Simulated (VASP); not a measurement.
A cell of LiF (rock salt) near equilibrium:

```xyz
2
Lattice="0.0000 2.0020 2.0020 2.0020 0.0000 2.0020 2.0020 2.0020 0.0000" Properties=species:S:1:pos:R:3 pbc="T T T"
Li     0.0000     0.0000     0.0000
F      2.0020     2.0020     2.0020
```

Method: PBEsol GGA, VASP's PBE PAW potentials (set 64) (plane waves; VASP).

```
run               ΔE (meV/atom)    σxx    σyy    σzz  largest shear component, with its sign (GPa)  gap (eV)
----------------  -------------  -----  -----  -----  --------------------------------------------  --------
as it is                    0.0  -0.34  -0.34  -0.34                                          0.00      9.08
after one change            0.2   0.34  -0.11  -0.11                                          0.00      9.12
```
Stress is in GPa, positive when the cell is compressed. At the cutoff used (600 eV), the stresses carry a Pulay error about as large as the values themselves, so the small ΔE doesn't follow from them, and their changes are more reliable than their absolute values; gaps are those on the k-mesh, and 0.00 means metallic.

### Question
Name the change that produced these shifts.
A) shear strain γ_xz = +0.5 %
B) isotropic strain of +1.0 %
C) uniaxial strain of -0.5 % along x
D) shear strain γ_yz = -1.5 %

### Answer
C, uniaxial strain of -0.5 % along x

The compound is LiF in the rock salt structure.
